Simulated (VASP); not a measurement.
Output of a VASP run:

File OSZICAR:
```
...
DAV:   3    -0.117556096271E+03   -0.12212E-02   -0.79182E-02  3571   0.109E+00    0.534E-01
DAV:   4    -0.117555436132E+03    0.66014E-03   -0.62723E-02  2995   0.111E+00    0.326E-01
DAV:   5    -0.117553024497E+03    0.24116E-02   -0.26494E-02  3179   0.735E-01    0.108E-01
DAV:   6    -0.117552780928E+03    0.24357E-03   -0.23082E-03  2990   0.216E-01    0.441E-02
DAV:   7    -0.117552766430E+03    0.14498E-04   -0.24994E-04  3192   0.809E-02    0.238E-02
DAV:   8    -0.117552768417E+03   -0.19869E-05   -0.33685E-05  2352   0.256E-02
   3 F= -.11755277E+03 E0= -.11755244E+03  d E =-.522643E+00
       N       E                     dE             d eps       ncg     rms          rms(c)
DAV:   1    -0.117552658798E+03    0.10763E-03   -0.12749E-01  2510   0.190E+00    0.119E-01
DAV:   2    -0.117552916351E+03   -0.25755E-03   -0.29543E-03  3035   0.281E-01    0.813E-02
DAV:   3    -0.117552923538E+03   -0.71873E-05   -0.35051E-04  3299   0.737E-02    0.365E-02
DAV:   4    -0.117552924558E+03   -0.10198E-05   -0.32697E-04  2414   0.842E-02    0.215E-02
DAV:   5    -0.117552910293E+03    0.14265E-04   -0.13502E-04  2403   0.573E-02    0.626E-03
DAV:   6    -0.117552910454E+03   -0.16125E-06   -0.97815E-06  1684   0.148E-02
   4 F= -.11755291E+03 E0= -.11755265E+03  d E =-.522785E+00
       N       E                     dE             d eps       ncg     rms          rms(c)
DAV:   1    -0.117555360272E+03   -0.24500E-02   -0.10197E+00  2450   0.545E+00    0.199E-01
DAV:   2    -0.117556993705E+03   -0.16334E-02   -0.19819E-02  2640   0.764E-01    0.124E-01
DAV:   3    -0.117557042543E+03   -0.48838E-04   -0.21362E-03  3600   0.209E-01    0.842E-02
DAV:   4    -0.117557028019E+03    0.14523E-04   -0.14620E-03  3000   0.168E-01    0.464E-02
DAV:   5    -0.117556974041E+03    0.53978E-04   -0.44679E-04  2739   0.103E-01    0.164E-02
DAV:   6    -0.117556975455E+03   -0.14137E-05   -0.24358E-05  2100   0.249E-02
   5 F= -.11755698E+03 E0= -.11755659E+03  d E =-.406500E-02
       N       E                     dE             d eps       ncg     rms          rms(c)
DAV:   1    -0.117548001427E+03    0.89726E-02   -0.91927E+00  2440   0.164E+01    0.608E-01
DAV:   2    -0.117562881420E+03   -0.14880E-01   -0.18166E-01  2619   0.230E+00    0.373E-01
DAV:   3    -0.117563314470E+03   -0.43305E-03   -0.19388E-02  3728   0.627E-01    0.250E-01
DAV:   4    -0.117563185874E+03    0.12860E-03   -0.12465E-02  3067   0.488E-01    0.133E-01
DAV:   5    -0.117562739535E+03    0.44634E-03   -0.37813E-03  3379   0.300E-01    0.516E-02
DAV:   6    -0.117562752062E+03   -0.12527E-04   -0.21453E-04  3182   0.689E-02    0.255E-02
DAV:   7    -0.117562747017E+03    0.50446E-05   -0.43731E-05  2483   0.326E-02
   6 F= -.11756275E+03 E0= -.11756209E+03  d E =-.983656E-02
       N       E                     dE             d eps       ncg     rms          rms(c)
DAV:   1    -0.117562184457E+03    0.56761E-03   -0.25567E+00  2440   0.783E+00    0.403E-01
DAV:   2    -0.117565735408E+03   -0.35510E-02   -0.45829E-02  3059   0.103E+00    0.233E-01
DAV:   3    -0.117565740104E+03   -0.46959E-05   -0.79339E-03  3496   0.397E-01    0.125E-01
DAV:   4    -0.117565523227E+03    0.21688E-03   -0.52352E-03  3310   0.340E-01    0.655E-02
DAV:   5    -0.117565376884E+03    0.14634E-03   -0.10566E-03  3030   0.157E-01    0.201E-02
DAV:   6    -0.117565384532E+03   -0.76482E-05   -0.74885E-05  2681   0.361E-02
   7 F= -.11756538E+03 E0= -.11756486E+03  d E =-.263752E-02
```

OUTCAR:
```
------------------------ aborting loop because EDIFF is reached ----------------------------------------
  FORCE on cell =-STRESS in cart. coord.  units (eV):
  Direction    XX          YY          ZZ          XY          YZ          ZX
  --------------------------------------------------------------------------------------
  Total        3.4039638     -9.7345522     -1.1091094      0.0000000      0.0000000      0.0000000
  in kB       14.7250538    -42.1102607     -4.7978464      0.0000000      0.0000000      0.0000000
  external PRESSURE =     -10.7276844 kB  Pullay stress =       0.0000000 kB
  volume of cell :      370.37
      direct lattice vectors                 reciprocal lattice vectors
     3.249630910  0.000000000  0.000000000     0.307727255  0.000000000  0.000000000
     0.000000000  4.595672188  0.000000000     0.000000000  0.217596025  0.000000000
     0.000000000  0.000000000 24.800220857     0.000000000  0.000000000  0.040322222
 POSITION                                       TOTAL-FORCE (eV/Angst)
 -----------------------------------------------------------------------------------
      0.00000      0.00000      8.47938         0.000000      0.000000      0.017502
      1.62482      2.29784      9.87295         0.000000      0.000000      0.022696
      0.00000      0.00000     11.55884         0.000000      0.000000     -0.002113
      1.62482      2.29784     13.24138         0.000000      0.000000      0.002113
      0.00000      0.00000     14.92727         0.000000      0.000000     -0.022696
      1.62482      2.29784     16.32084         0.000000      0.000000     -0.017502
      1.62482      0.00000      9.93495         0.000000      0.000000     -0.019705
      0.00000      2.29784      8.41713         0.000000      0.000000      0.027072
      1.62482      0.00000     13.19967         0.000000      0.000000      0.028548
      0.00000      2.29784     11.60055         0.000000      0.000000     -0.028548
      1.62482      0.00000     16.38309         0.000000      0.000000     -0.027072
      0.00000      2.29784     14.86527         0.000000      0.000000      0.019705
 -----------------------------------------------------------------------------------
    total drift:                                0.000000      0.000000     -0.000000
  FREE ENERGIE OF THE ION-ELECTRON SYSTEM (eV)
  ---------------------------------------------------
  free  energy   TOTEN  =      -117.5653845325 eV

  energy  without entropy=     -117.5638083521  energy(sigma->0) =     -117.56485914

 reached required accuracy - stopping structural energy minimisation
```
(Selected blocks of OUTCAR.)

**POSCAR**
```
ZrN(110) slab
1
    3.2496309101     0.0000000000     0.0000000000
    0.0000000000     4.5956721879    -0.0000000000
   -0.0000000000    -0.0000000000    24.8002208565
Zr N
6 6
Direct
  0.0000000000   0.0000000000   0.3362100000
  0.5000000000   0.5000000000   0.4017260000
  0.0000000000   0.0000000000   0.4672420000
  0.5000000000   0.5000000000   0.5327580000
  0.0000000000   0.0000000000   0.5982740000
  0.5000000000   0.5000000000   0.6637900000
  0.5000000000   0.0000000000   0.4017260000
  0.0000000000   0.5000000000   0.3362100000
  0.5000000000   0.0000000000   0.5327580000
  0.0000000000   0.5000000000   0.4672420000
  0.5000000000   0.0000000000   0.6637900000
  0.0000000000   0.5000000000   0.5982740000
```

Question: Reconstruct the remaining input files.

Answer: This is not unique; one that fits is the input of the run itself, PBE GGA, plane waves, VASP's PBE PAW potentials (set 64).

INCAR:
```
SYSTEM = ZrN(110) slab
PREC = Normal; ENCUT = 450; LREAL = .False.
LASPH = .True.
EDIFF = 1E-5; NELM = 100; NELMIN = 4
ALGO = Normal; LMAXMIX = 4
ISMEAR = 1; SIGMA = 0.1
GGA = PE
IBRION = 2; NSW = 50; ISIF = 2
EDIFFG = -0.03
LWAVE = .True.; LCHARG = .False.
DIPOL = 0.5 0.5 0.5
LDIPOL = .True.; IDIPOL = 3
```

File KPOINTS:
```
Automatic mesh
0
Gamma
 9 6 1
```

POTCAR, in this order: Zr_sv N (PBE.64 set). Program: vasp_std.

At this cut-off the stress carries a Pulay error, which pulls relaxed volumes low.

The cell is a thin slab with vacuum, built from ZrN (rock salt): (110) face.
